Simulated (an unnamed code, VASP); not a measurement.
# Cross-check of InSe (In2Se2 3 layers, AB) between VASP and the unnamed code, part 2 of 2

Wanted: the spread between two codes on one cell, functional and k mesh. The cell is taken from a series of runs on this material, whose earlier steps may have relaxed, scaled, displaced or heated it; both programs get it as it stands.

VASP 6.6.1 and the unnamed code.

So far: The starting structure; the unnamed code: single point, PBE with D3(BJ); VASP: single point, PBE with D3(BJ).

### 3. VASP: single point, PBE with D3(BJ) (continued)

Level of this step: PBE with D3(BJ); plane waves and PAW (Se, In_d) (VASP).

Numbers of over 12 decimals in the logs are rounded to 6 here.

Parts of OUTCAR (step 3):

```text
ion  position               nearest neighbor table
   1  0.333  0.667  0.225-   7 2.66   7 2.66   7 2.66
   2  0.333  0.667  0.359-   8 2.66   8 2.66   8 2.66
   3  0.667  0.333  0.433-   9 2.66   9 2.66   9 2.66
   4  0.667  0.333  0.567-  10 2.66  10 2.66  10 2.66
   5  0.333  0.667  0.641-  11 2.66  11 2.66  11 2.66
   6  0.333  0.667  0.775-  12 2.66  12 2.66  12 2.66
   7  0.000  0.000  0.257-   1 2.66   1 2.66   1 2.66   8 2.79
   8  0.000  0.000  0.327-   2 2.66   2 2.66   2 2.66   7 2.79
   9  0.333  0.667  0.465-   3 2.66   3 2.66   3 2.66  10 2.79
  10  0.333  0.667  0.535-   4 2.66   4 2.66   4 2.66   9 2.79
  11  0.000  0.000  0.673-   5 2.66   5 2.66   5 2.66  12 2.79
  12  0.000  0.000  0.743-   6 2.66   6 2.66   6 2.66  11 2.79

  LATTYP: Found a hexagonal cell.
 ALAT       =     4.0332127273
 C/A-ratio  =     9.9189435487

 Subroutine GETGRP returns: Found 12 space group operations
 (whereof 12 operations were pure point group operations)

The static configuration has the point symmetry D_3h.

 Found     19 irreducible k-points:

   k-points           NKPTS =     19   k-points in BZ     NKDIM =     19   number of bands    NBANDS=     70

   dimension x,y,z NGX =    28 NGY =   28 NGZ =  270
   dimension x,y,z NGXF=    56 NGYF=   56 NGZF=  540

   ENCUT  =  400.0 eV  29.40 Ry    5.42 a.u.   6.58  6.58 65.24*2*pi/ulx,y,z

   NELECT =     114.0000    total number of electrons

 k-points in reciprocal lattice and weights: Automatic mesh
   0.00000000  0.00000000  0.00000000       0.007
   0.08333333 -0.00000000  0.00000000       0.042
   0.16666667 -0.00000000  0.00000000       0.042
   0.25000000 -0.00000000  0.00000000       0.042
   0.33333333 -0.00000000  0.00000000       0.042
   0.41666667  0.00000000  0.00000000       0.042
   0.50000000 -0.00000000  0.00000000       0.021
   0.08333333  0.08333333  0.00000000       0.042
   0.16666667  0.08333333  0.00000000       0.083
[...]
0.33333333  0.25000000  0.00000000       0.083
   0.33333333  0.33333333  0.00000000       0.014

 dipolmoment           0.000000      0.000000     -0.000000 electrons x Angstroem

 average (electrostatic) potential at core
       1 -57.5357       2 -57.5953       3 -57.6040       4 -57.6040       5 -57.5953
       6 -57.5357       7-100.6694       8-100.6886       9-100.7059      10-100.7059
      11-100.6886      12-100.6694

 E-fermi :   0.7534

 k-point     1 :       0.0000    0.0000    0.0000
  band No.  band energies     occupation
    ...
     53      -0.5724      2.00000
     54      -0.5513      2.00000
     55      -0.5513      2.00000
     56      -0.3065      2.00000
     57       0.2870      2.00000
     58       1.1195      0.00000
     59       1.6074      0.00000
     60       2.1105      0.00000
     61       2.6301      0.00000
     62       2.6708      0.00000
    ...

 k-point     2 :       0.0833   -0.0000    0.0000
  band No.  band energies     occupation
    ...
     53      -0.6432      2.00000
     54      -0.6164      2.00000
     55      -0.4834      2.00000
     56      -0.1185      2.00000
     57       0.3361      2.00000
     58       1.5673      0.00000
     59       1.9009      0.00000
     60       2.3043      0.00000
     61       3.0097      0.00000
     62       3.0229      0.00000
    ...

 k-point     3 :       0.1667   -0.0000    0.0000
  band No.  band energies     occupation
    ...
     53      -0.8293      2.00000
     54      -0.7911      2.00000
     55      -0.4032      2.00000
     56      -0.0691      2.00000
     57       0.2368      2.00000
     58       2.1999      0.00000
     59       2.3524      0.00000
     60       2.5502      0.00000
     61       3.2662      0.00000
     62       3.3418      0.00000
    ...

 Edisp (eV)   -3.27593

  Total      -0.00159    -0.00159     0.00717    -0.00000     0.00000    -0.00000
  in kB      -0.00452    -0.00452     0.02039    -0.00000     0.00000    -0.00000
  external pressure =        0.00 kB  Pullay stress =        0.00 kB

  energy-cutoff  :      400.00
  volume of cell :      563.57
      direct lattice vectors                 reciprocal lattice vectors
     4.033212727  0.000000000  0.000000000     0.247941298  0.143148975  0.000000000
    -2.016606364  3.492864681  0.000000000     0.000000000  0.286297951  0.000000000
     0.000000000  0.000000000 40.005209362     0.000000000  0.000000000  0.024996745

 POSITION                                       TOTAL-FORCE (eV/Angst)
 -----------------------------------------------------------------------------------
     -0.00000      2.32858      9.00000        -0.000000      0.000000     -0.015139
     -0.00000      2.32858     14.37079         0.000000     -0.000000      0.014778
      2.01661      1.16429     17.31989        -0.000000     -0.000000     -0.015135
      2.01661      1.16429     22.68532         0.000000     -0.000000      0.015135
     -0.00000      2.32858     25.63442        -0.000000     -0.000000     -0.014778
     -0.00000      2.32858     31.00521        -0.000000      0.000000      0.015139
      0.00000      0.00000     10.29095         0.000000     -0.000000      0.012911
      0.00000      0.00000     13.08517        -0.000000      0.000000     -0.014686
     -0.00000      2.32858     18.60611        -0.000000      0.000000      0.014246
     -0.00000      2.32858     21.39909         0.000000     -0.000000     -0.014246
      0.00000      0.00000     26.92004         0.000000      0.000000      0.014686
      0.00000      0.00000     29.71426         0.000000     -0.000000     -0.012911
 -----------------------------------------------------------------------------------
    total drift:                                0.000002     -0.000001     -0.000000

  FREE ENERGIE OF THE ION-ELECTRON SYSTEM (eV)
  ---------------------------------------------------
  free  energy   TOTEN  =       -45.7947812557 eV

  energy  without entropy=      -45.7947812474  energy(sigma->0) =      -45.79478125

 vacuum level on the upper side and lower side of the slab         5.815         5.815

 total charge
# of ion       s       p       d       tot
------------------------------------------
    1        1.471   2.332   0.021   3.824
    2        1.474   2.330   0.023   3.827
    3        1.475   2.330   0.022   3.827
    4        1.475   2.330   0.022   3.827
    5        1.474   2.330   0.023   3.827
    6        1.471   2.332   0.021   3.824
    7        0.858   0.654   9.882  11.395
    8        0.860   0.657   9.882  11.399
    9        0.860   0.656   9.882  11.398
   10        0.860   0.656   9.882  11.398
   11        0.860   0.657   9.882  11.399
   12        0.858   0.654   9.882  11.395
--------------------------------------------------
tot         13.997  17.920  59.423  91.341

[... 3 further parts left out ...]
```

### 4. Side by side

Known differences besides the potentials themselves: the data sets hold 174 valence electrons in the unnamed code (on its default PAW (the set named soft_2) files) and 114 in VASP; the cutoff is 420 eV in the unnamed code and 400 eV in VASP. Total energies have different zeros and are not compared.

Both answers:

```tsv
quantity	unnamed code	VASP	difference
gap on the k mesh (eV)	0.795	0.783	+0.011
```

A gap on the mesh is an upper bound, since the band edges may lie between its points. Where the cell holds vacuum, a pressure given here is an average over it and none of the material.

### 5. What came out

```json
{
 "difference in gap on the k mesh (single point, PBE with D3(BJ))": "0.011 eV"
}
```

**Reading.** The difference in gap on the k mesh is 0.011 eV (single point, PBE with D3(BJ)), within the 0.08 eV picked in this series as the mark of a large difference. The data sets hold unlike numbers of valence electrons (174 in the unnamed code and 114 in VASP), so part of the differences may come from the potentials. Such differences can come from data sets, numerical settings and the points named under the comparisons, not from the functional's error against experiment.

Run times and hardware (InSe, 12 atoms, k-mesh 12×12×1), on shared hosts:

| program | run | level | cutoff | hardware | wall time |
| --- | --- | --- | --- | --- | --- |
| VASP | SCF | PBE+D3(BJ) | 400 eV | 2 MPI ranks of Intel Xeon 6975P-C (Granite Rapids) | not given |
| unnamed code | SCF, bands and DOS | PBE-D3(BJ) | 420 eV | 4 threads of Arm Neoverse V1 | 1.8 min |

[Lines on the potential files, build, host, timing and source positions are cut from VASP's logs without a mark.]

[Logs are printed without paths, hosts, clocks, repeated set-up lines and the standing remarks that a program may print on its own settings, such as how far it seeks lower states.]

[Hosts, paths, dates, database ids (printed as entryN), source tags and the programs' standing remarks are cut or masked in the printed files.]

[VASP runs that did not converge can be left out without a line of their own.]
